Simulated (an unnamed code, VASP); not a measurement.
# HfS2 in two plane-wave programs, part 2 of 2

Aim: how closely do two programs agree when they are given the same cell, functional and k mesh? Of the first pair: The structure shown is the start of the unnamed-code relaxation below; VASP solves that cell, so the two are compared at the walk's first step.

VASP 6.6.1 and the unnamed code.

So far: The structure; the unnamed code: relaxation, PBE with D3(BJ); VASP: single point, PBE with D3(BJ), start cell, pair 1.

**3. VASP: single point, PBE with D3(BJ), start cell, pair 1 (continued)**

Level of this step: PBE with D3(BJ); plane waves and PAW (S, Hf_pv) (VASP).

Numbers of over 12 decimals in the logs are rounded to 6 here.

From OUTCAR (step 3):

```text
ion  position               nearest neighbor table
   1  0.333  0.667  0.000-   3 2.52   3 2.52   3 2.52
   2  0.667  0.333  0.496-   3 2.52   3 2.52   3 2.52
   3  0.000  0.000  0.248-   2 2.52   2 2.52   1 2.52   1 2.52   2 2.52   1 2.52

  LATTYP: Found a hexagonal cell.
 ALAT       =     3.5600000000
 C/A-ratio  =     1.6432584270

 Subroutine GETGRP returns: Found 12 space group operations
 (whereof  6 operations were pure point group operations)

The static configuration has the point symmetry C_3v.
 The point group associated with its full space group is D_3d.

 Found     35 irreducible k-points:

   k-points           NKPTS =     35   k-points in BZ     NKDIM =     35   number of bands    NBANDS=     17

   dimension x,y,z NGX =    24 NGY =   24 NGZ =   40
   dimension x,y,z NGXF=    48 NGYF=   48 NGZF=   80

   ENCUT  =  400.0 eV  29.40 Ry    5.42 a.u.   5.81  5.81  9.54*2*pi/ulx,y,z

   NELECT =      22.0000    total number of electrons

 k-points in reciprocal lattice and weights: Automatic mesh
   0.00000000  0.00000000  0.00000000       0.004
   0.12500000  0.00000000  0.00000000       0.023
   0.25000000  0.00000000  0.00000000       0.023
   0.37500000  0.00000000  0.00000000       0.023
   0.50000000  0.00000000  0.00000000       0.012
   0.12500000  0.12500000  0.00000000       0.023
   0.25000000  0.12500000  0.00000000       0.047
   0.37500000  0.12500000  0.00000000       0.047
   0.25000000  0.25000000  0.00000000       0.023
[...]
0.25000000  0.25000000  0.50000000       0.023
   0.37500000  0.25000000  0.50000000       0.023

 average (electrostatic) potential at core
       1 -86.8718       2 -86.8717       3 -38.6837

 E-fermi :   4.1262

 k-point     1 :       0.0000    0.0000    0.0000
  band No.  band energies     occupation
    ...
      7       0.8763      2.00000
      8       0.8763      2.00000
      9       3.6459      2.00000
     10       3.6532      2.00000
     11       3.6532      2.00000
     12       5.6870      0.00000
     13       5.6870      0.00000
     14       6.2018      0.00000
     15       9.1529      0.00000
     16       9.1529      0.00000
    ...

 k-point     2 :       0.1250    0.0000    0.0000
  band No.  band energies     occupation
    ...
      7       0.6421      2.00000
      8       0.9726      2.00000
      9       2.5583      2.00000
     10       3.2183      2.00000
     11       3.6500      2.00000
     12       5.6385      0.00000
     13       6.2077      0.00000
     14       6.5002      0.00000
     15       8.7720      0.00000
     16       9.1532      0.00000
    ...

 k-point     3 :       0.2500    0.0000    0.0000
  band No.  band energies     occupation
    ...
      7       0.3328      2.00000
      8       0.8917      2.00000
      9       1.1479      2.00000
     10       2.6373      2.00000
     11       3.1356      2.00000
     12       5.2366      0.00000
     13       6.9848      0.00000
     14       7.1541      0.00000
     15       9.3508      0.00000
     16       9.4630      0.00000
    ...

 Edisp (eV)   -1.03337

  Total       1.24061     1.24061     0.61823     0.00000    -0.00000     0.00000
  in kB      30.95703    30.95702    15.42674     0.00000    -0.00000     0.00000
  external pressure =       25.78 kB  Pullay stress =        0.00 kB

  energy-cutoff  :      400.00
  volume of cell :       64.21
      direct lattice vectors                 reciprocal lattice vectors
     3.560000000  0.000000000  0.000000000     0.280898876  0.162177065  0.000000000
    -1.780000000  3.083050000  0.000000000     0.000000000  0.324354130  0.000000000
     0.000000000  0.000000000  5.850000000     0.000000000  0.000000000  0.170940171

 POSITION                                       TOTAL-FORCE (eV/Angst)
 -----------------------------------------------------------------------------------
      0.00000      2.05537      0.00000        -0.000000     -0.000000     -0.319755
      1.78000      1.02768      2.90000         0.000000      0.000000      0.319755
      0.00000      0.00000      1.45000         0.000000     -0.000000      0.000000
 -----------------------------------------------------------------------------------
    total drift:                               -0.000000      0.000000     -0.000011

  FREE ENERGIE OF THE ION-ELECTRON SYSTEM (eV)
  ---------------------------------------------------
  free  energy   TOTEN  =       -23.8671362624 eV

  energy  without entropy=      -23.8671362624  energy(sigma->0) =      -23.86713626

 total charge
# of ion       s       p       d       tot
------------------------------------------
    1        1.344   2.442   0.000   3.786
    2        1.344   2.442   0.000   3.786
    3        0.318   6.563   1.495   8.376
--------------------------------------------------
tot          3.006  11.447   1.495  15.947

[... 3 further parts left out ...]
```

Harder data sets than Hf_pv exist (the GW ones), and pressures, volumes and forces can shift noticeably with them.

**4. Side by side**

Known differences besides the potentials themselves: fixed occupations in the unnamed code, narrow Gaussian smearing in VASP; the data sets hold 38 valence electrons in the unnamed code (on its default PAW (the set named soft_2) files) and 22 in VASP; the cutoff is 420 eV in the unnamed code and 400 eV in VASP. Total energies have different zeros and are not compared.

Forces (eV/Å; atoms numbered as in POSCAR):

```
atom       unnamed x, y, z          VASP x, y, z
  S1  0.000, 0.000, -0.384  0.000, 0.000, -0.320
  S2   0.000, 0.000, 0.384   0.000, 0.000, 0.320
 Hf3   0.000, 0.000, 0.000   0.000, 0.000, 0.000
```

The forces differ by 30 meV/Å r.m.s., which is 20.0 % of the r.m.s. force of 0.151 eV/Å (both taken over all components).

**5. The unnamed code: relaxation, PBE with D3(BJ)**

This run makes the geometry at which the two programs are then compared. The cell compared in this pair holds 63.60 Å³, against 64.21 Å³ for the pair before.

The structure compared here is the end of the unnamed-code relaxation.

This is the run of step 2 again, met here at its other cell.

**6. VASP: single point, PBE with D3(BJ), cell relaxed in part, pair 2**

The same cell, functional and mesh now go to VASP, with its own data sets.

INCAR reads:

```
SYSTEM = HfS2
PREC = Accurate
ENCUT = 500
EDIFF = 1E-06
NELM = 120
ISMEAR = 0
SIGMA = 0.01
LREAL = .FALSE.
ALGO = Normal
GGA = PE
IVDW = 12
NBANDS = 17
LASPH = .TRUE.
LORBIT = 11
LWAVE = .FALSE.
LCHARG = .FALSE.
ISIF = 2
GGA_COMPAT = .FALSE.
EFERMI = MIDGAP
```

POSCAR reads:

```
HfS2
1.0
    3.5600000000      0.0000000000      0.0000000000
   -1.7800000000      3.0830504375      0.0000000000
    0.0000000000      0.0000000000      5.7946494024
S Hf
2 1
Direct
    0.3333333333      0.6666666667      0.9930236129
    0.6666666667      0.3333333333      0.5027028829
    0.0000000000      0.0000000000      0.2478632479
```

KPOINTS reads:

```
Automatic mesh
0
Gamma
8 8 4
0 0 0
```

Potentials, in the order of the species: S and Hf_pv (PBE family, release 64).

On the command line:

```
$ mpirun -np 1 vasp_std
```

Log:

```text
[... set-up lines as in an earlier step ...]
 entering main loop
       N       E                     dE             d eps       ncg     rms          rms(c)
DAV:   1     0.880926297291E+02    0.88093E+02   -0.11169E+04  1190   0.113E+03
DAV:   2    -0.196055662010E+02   -0.10770E+03   -0.10499E+03  1541   0.239E+02
DAV:   3    -0.244677308489E+02   -0.48622E+01   -0.48459E+01  1614   0.447E+01
DAV:   4    -0.245243831233E+02   -0.56652E-01   -0.56626E-01  1673   0.551E+00
[...]
DAV:  12    -0.228309397457E+02    0.24901E-04   -0.84890E-05  1397   0.505E-02    0.407E-02
DAV:  13    -0.228309413203E+02   -0.15747E-05   -0.75645E-06  1619   0.166E-02    0.492E-03
DAV:  14    -0.228309415650E+02   -0.24470E-06   -0.49663E-07   962   0.449E-03
   1 F= -.23876491E+02 E0= -.23876491E+02  d E =0.000000E+00
```

OUTCAR, selected parts (step 6):

```text
 Edisp (eV)   -1.04555

  Total       0.66094     0.66094    -0.21883     0.00000     0.00000    -0.00000
  in kB      16.65005    16.65005    -5.51254     0.00000     0.00000    -0.00000
  external pressure =        9.26 kB  Pullay stress =        0.00 kB

 POSITION                                       TOTAL-FORCE (eV/Angst)
 -----------------------------------------------------------------------------------
     -0.00000      2.05537      5.75422        -0.000000      0.000000      0.067514
      1.78000      1.02768      2.91299         0.000000      0.000000     -0.067514
      0.00000      0.00000      1.43628         0.000000      0.000000      0.000000
 -----------------------------------------------------------------------------------
    total drift:                                0.000000     -0.000000     -0.000017

  FREE ENERGIE OF THE ION-ELECTRON SYSTEM (eV)
  ---------------------------------------------------
  free  energy   TOTEN  =       -23.8764908386 eV

  energy  without entropy=      -23.8764908386  energy(sigma->0) =      -23.87649084

[... 1 part as in an earlier step ...]

[... 2 further parts left out ...]
[key lines of the parts left out:]
E-fermi :   4.2537
```

The run ends at a pressure of 0.93 GPa, with forces up to 0.068 eV/Å.

**7. Side by side**

What differs besides the data sets and the points named for the pairs above, as far as they apply: the data sets hold 38 valence electrons in the unnamed code (on its default PAW (the set named soft_2) files) and 22 in VASP; the cutoff is 420 eV in the unnamed code and 500 eV in VASP; the unnamed code's pressure holds a Pulay correction, VASP's none. Total energies have different zeros and are not compared.

The two programs side by side:

```
              quantity  unnamed  VASP  difference
        pressure (GPa)    1.52   0.93       +0.59
gap on the k mesh (eV)   0.774  0.802      -0.029
```

Forces (eV/Å; atoms numbered as in POSCAR):

```
atom       unnamed x, y, z          VASP x, y, z
  S1   0.000, 0.000, 0.001   0.000, 0.000, 0.068
  S2  0.000, 0.000, -0.001  0.000, 0.000, -0.068
 Hf3   0.000, 0.000, 0.000   0.000, 0.000, 0.000
```

The forces differ by 32 meV/Å r.m.s., where the r.m.s. force is 0.000 eV/Å in the unnamed code and 0.032 eV/Å in VASP: the atoms lie near their places of rest in the unnamed code, so a percentage would say little (all taken over all components). A gap on the mesh is an upper bound, since the band edges may lie between its points; neither run holds spin-orbit coupling, which can move the band edges of a compound of Hf.

**8. Outcome**

```json
{"r.m.s. force difference (single point, PBE with D3(BJ), start cell, pair 1)": "30 meV/Å", "r.m.s. force difference (single point, PBE with D3(BJ), cell relaxed in part, pair 2)": "32 meV/Å", "difference in pressure (single point, PBE with D3(BJ), cell relaxed in part, pair 2)": "0.59 GPa"}
```

In words: The r.m.s. force difference is 32 meV/Å (single point, PBE with D3(BJ), cell relaxed in part, pair 2), beyond the 12 meV/Å picked in this series as the mark of a large difference. The data sets hold unlike numbers of valence electrons (38 in the unnamed code and 22 in VASP), so part of the differences may come from the potentials. What causes the difference of the single point, PBE with D3(BJ), start cell, pair 1 pair stays open here. What causes the difference of the single point, PBE with D3(BJ), cell relaxed in part, pair 2 pair stays open here. Such differences can come from data sets, numerical settings and the points named under the comparisons, not from the functional's error against experiment.

[Lines on the potential files, build, host, timing and source positions are cut from VASP's logs without a mark.]

[Logs are printed without paths, hosts, clocks, repeated set-up lines and the standing remarks that a program may print on its own settings, such as how far it seeks lower states.]

[Hosts, paths, dates, database ids (printed as entryN), source tags and the programs' standing remarks are cut or masked in the printed files.]

[VASP runs that did not converge can be left out without a line of their own.]
